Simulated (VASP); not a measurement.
```
AuCu
1.0
    2.83792     0.00000     0.00000
    0.00000     2.83792     0.00000
    0.00000     0.00000     3.72073
Cu Au
1 1
Cartesian
  0.00000   0.00000   0.00000
  1.21896   1.41896   1.86036
```

Calculation: PBE GGA, VASP's PBE PAW potentials (set 64) (plane waves; VASP). Settings: 480 eV cut-off, 12×12×10 Γ-centred mesh, first-order Methfessel-Paxton smearing of 0.10 eV, potentials Cu Au.

Unless said otherwise, spin-orbit coupling is left out, though it shifts the bands of the heavy elements here.

Task: What does the run give for the energy per atom (σ→0), pressure, largest force, band gap (on the k-mesh) with the smallest direct gap where there is one?

Result: 
```
Quantity                                                    Result
------------------------  ----------------------------------------
band gap (on the k-mesh)  none (metal, semimetal or under 0.01 eV)
energy per atom (σ→0)                               -3.501 eV/atom
pressure                                                  1.70 GPa
largest force                                           0.605 eV/Å
```

Only differences to runs with the same potentials and settings are physical.

The compound is CuAu in the L1_0 structure. This cell was strained or had an atom moved on purpose.
